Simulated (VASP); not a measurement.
Method: PBEsol GGA, VASP's PBE PAW potentials (set 64) (plane waves; VASP).

A VASP calculation is set up with these files.

KPOINTS:
```
Automatic mesh
0
Gamma
12 12 1
0 0 0
```

### POSCAR
```
P
14.6448090
  0.2645506699   0.0000000051   0.0000000000
 -0.1322752948   0.2291075772   0.0000000000
  0.0000000000   0.0000000000   0.9999999741
P
2
Cart
  0.0000000000   0.0000000000   0.4999999871
  0.1322754806   0.0763691194   0.4999999871
```

**INCAR**
```
SYSTEM  =  P
PREC  =  Accurate; ENCUT  =  400; LREAL  =  F
LASPH  =  T
EDIFF  =  1E-7; NELM  =  100; ALGO  =  Normal
ISMEAR  =  -5
GGA  =  PS
ISIF  =  2
LWAVE  =  F; LCHARG  =  T; LORBIT  =  11
NEDOS  =  601
```

POTCAR, in this order: P (PBE.64 set). Program: vasp_std.

What VASP printed:

File OUTCAR:
```
 ion  position               nearest neighbor table
   1  0.000  0.000  0.500-   2 2.24   2 2.24   2 2.24
   2  0.667  0.333  0.500-   1 2.24   1 2.24   1 2.24
  LATTYP: Found a hexagonal cell.
 ALAT       =     3.8742940314
 C/A-ratio  =     3.7799941105
 Subroutine PRICEL returns:
 Original cell was already a primitive cell.
 Subroutine GETGRP returns: Found 24 space group operations
The static configuration has the point symmetry D_3h.
 The point group associated with its full space group is D_6h.
The dynamic configuration has the point symmetry D_3h.
 Subroutine INISYM returns: Found 24 space group operations
 Subroutine IBZKPT returns following result:
 Found     19 irreducible k-points:

 Following reciprocal coordinates:
            Coordinates               Weight
  0.000000  0.000000  0.000000      1.000000
  0.083333 -0.000000  0.000000      6.000000
  0.166667  0.000000  0.000000      6.000000
  0.250000 -0.000000  0.000000      6.000000
  0.333333  0.000000  0.000000      6.000000
  0.416667  0.000000  0.000000      6.000000
  0.500000 -0.000000  0.000000      3.000000
  0.083333  0.083333  0.000000      6.000000
  0.166667  0.083333  0.000000     12.000000
  0.250000  0.083333  0.000000     12.000000
  0.333333  0.083333  0.000000     12.000000
  0.416667  0.083333  0.000000     12.000000
  0.166667  0.166667  0.000000      6.000000
  0.250000  0.166667  0.000000     12.000000
  0.333333  0.166667  0.000000     12.000000
  0.416667  0.166667  0.000000      6.000000
  0.250000  0.250000  0.000000      6.000000
  0.333333  0.250000  0.000000     12.000000
  0.333333  0.333333  0.000000      2.000000
   k-points           NKPTS =     19   k-points in BZ     NKDIM =     19   number of bands    NBANDS=      9
   number of dos      NEDOS =    601   number of ions     NIONS =      2
   total plane-waves  NPLWV =  75264
   dimension x,y,z NGX =    28 NGY =   28 NGZ =   96
   dimension x,y,z NGXF=    56 NGYF=   56 NGZF=  192
   ions per type =               2
   PREC   = accura    normal or accurate (medium, high low for compatibility)
   ISTART =      0    job   : 0-new  1-cont  2-samecut
   ICHARG =      2    charge: 1-file 2-atom 10-const
   ISPIN  =      1    spin polarized calculation?
   LNONCOLLINEAR =      F non collinear calculations
   LSORBIT =      F    spin-orbit coupling
   INIWAV =      1    electr: 0-lowe 1-rand  2-diag
   ENCUT  =  400.0 eV  29.40 Ry    5.42 a.u.   6.32  6.32 23.88*2*pi/ulx,y,z
   NELM   =    100;   NELMIN=  2; NELMDL= -5     # of ELM steps
   EDIFF  = 0.1E-06   stopping-criterion for ELM
   LREAL  =      F    real-space projection
   NLSPLINE    = F    spline interpolate recip. space projectors
   LMAXMIX     =    2 max onsite mixed and CHGCAR
   VOSKOWN=      0    Vosko Wilk Nusair interpolation
   EDIFFG = 0.1E-05   stopping-criterion for IOM
   NSW    =      0    number of steps for IOM
   NBLOCK =      1;   KBLOCK =      1    inner block; outer block
   IBRION =     -1    ionic relax: 0-MD 1-quasi-New 2-CG
   NFREE  =      0    steps in history (QN), initial steepest desc. (CG)
   ISIF   =      2    stress and relaxation
   ISYM   =      2    0-nonsym 1-usesym 2-fastsym
   TEIN   =    0.0    initial temperature
   TEBEG  =    0.0;   TEEND  =   0.0 temperature during run
   SMASS  =  -3.00    Nose mass-parameter (am)
   PSTRESS=    0.0 pullay stress
   NELECT =      10.0000    total number of electrons
   EFERMI =   0.00;   METHOD = LEGACY
   ISMEAR =    -5;   SIGMA  =   0.20  broadening in eV -4-tet -1-fermi 0-gaus
   IALGO  =     38    algorithm
   LDIAG  =      T    sub-space diagonalisation (order eigenvalues)
   IMIX   =      4    mixing-type and parameters
     AMIX     =   0.40;   BMIX     =  1.00
...
```

File OSZICAR:
```
       N       E                     dE             d eps       ncg     rms          rms(c)
DAV:   1     0.512379680342E+02    0.51238E+02   -0.29165E+03   342   0.615E+02
DAV:   2    -0.573539435354E+01   -0.56973E+02   -0.54869E+02   546   0.112E+02
DAV:   3    -0.990564060636E+01   -0.41702E+01   -0.41319E+01   517   0.397E+01
DAV:   4    -0.996178224401E+01   -0.56142E-01   -0.56717E-01   514   0.453E+00
DAV:   5    -0.996270252280E+01   -0.92028E-03   -0.98254E-03   527   0.488E-01    0.705E+00
DAV:   6    -0.990818928561E+01    0.54513E-01   -0.31034E-02   537   0.977E-01    0.418E+00
DAV:   7    -0.988249048986E+01    0.25699E-01   -0.56874E-02   453   0.136E+00    0.122E-01
DAV:   8    -0.988229054226E+01    0.19995E-03   -0.20210E-03   491   0.325E-01    0.380E-02
DAV:   9    -0.988218691980E+01    0.10362E-03   -0.61803E-05   497   0.590E-02    0.198E-02
DAV:  10    -0.988216451549E+01    0.22404E-04   -0.13003E-04   372   0.541E-02    0.107E-02
DAV:  11    -0.988220099643E+01   -0.36481E-04   -0.21356E-05   378   0.238E-02    0.913E-03
DAV:  12    -0.988232304381E+01   -0.12205E-03   -0.30855E-05   419   0.274E-02    0.855E-03
DAV:  13    -0.988235433027E+01   -0.31286E-04   -0.20995E-06   537   0.755E-03    0.661E-03
DAV:  14    -0.988242430822E+01   -0.69978E-04   -0.44416E-06   442   0.106E-02    0.116E-03
DAV:  15    -0.988244471649E+01   -0.20408E-04   -0.71086E-07   389   0.320E-03    0.102E-03
DAV:  16    -0.988246888951E+01   -0.24173E-04   -0.22590E-06   393   0.502E-03    0.229E-04
DAV:  17    -0.988247082182E+01   -0.19323E-05   -0.87426E-08   429   0.102E-03    0.146E-04
DAV:  18    -0.988247128615E+01   -0.46433E-06   -0.20263E-08   317   0.479E-04    0.712E-05
DAV:  19    -0.988247148913E+01   -0.20298E-06   -0.74304E-09   355   0.246E-04    0.116E-05
DAV:  20    -0.988247148909E+01    0.42746E-10   -0.21405E-10   288   0.527E-05
   1 F= -.98824715E+01 E0= -.98824715E+01  d E =0.000000E+00
```

### OUTCAR
```
------------------------ aborting loop because EDIFF is reached ----------------------------------------
  FORCE on cell =-STRESS in cart. coord.  units (eV):
  Direction    XX          YY          ZZ          XY          YZ          ZX
  --------------------------------------------------------------------------------------
  Total       -0.3061601     -0.3061601     -0.0036184     -0.0000001      0.0000000      0.0000000
  in kB       -2.5766757     -2.5766752     -0.0304531     -0.0000005      0.0000000      0.0000000
  external PRESSURE =      -1.7279346 kB  Pullay stress =       0.0000000 kB
  volume of cell :      190.37
      direct lattice vectors                 reciprocal lattice vectors
     3.874294031  0.000000075  0.000000000     0.258111537  0.149020736  0.000000000
    -1.937146428  3.355236708  0.000000000    -0.000000006  0.298041562  0.000000000
     0.000000000  0.000000000 14.644808621     0.000000000  0.000000000  0.068283583
 POSITION                                       TOTAL-FORCE (eV/Angst)
 -----------------------------------------------------------------------------------
      0.00000      0.00000      7.32240        -0.000000      0.000000      0.000000
      1.93715      1.11841      7.32240         0.000000     -0.000000      0.000000
 -----------------------------------------------------------------------------------
    total drift:                               -0.000404      0.000233      0.000000
  FREE ENERGIE OF THE ION-ELECTRON SYSTEM (eV)
  ---------------------------------------------------
  free  energy   TOTEN  =        -9.8824714891 eV

  energy  without entropy=       -9.8824714891  energy(sigma->0) =       -9.88247149

 total charge

# of ion       s       p       d       tot
------------------------------------------
    1        1.106   1.315   0.000   2.421
    2        1.106   1.315   0.000   2.421
--------------------------------------------------
tot          2.213   2.630   0.000   4.843
```
(Selected blocks of OUTCAR.)

The cell holds a wide vacuum, so values per volume refer to the whole cell. For a metal the tetrahedron method with Blöchl corrections gives inexact stress and forces.

The cell is a hypothetical flat honeycomb sheet of phosphorus with vacuum; known phosphorene sheets are puckered or buckled. The forces on the atoms vanish by symmetry, which doesn't show that the flat sheet is stable.
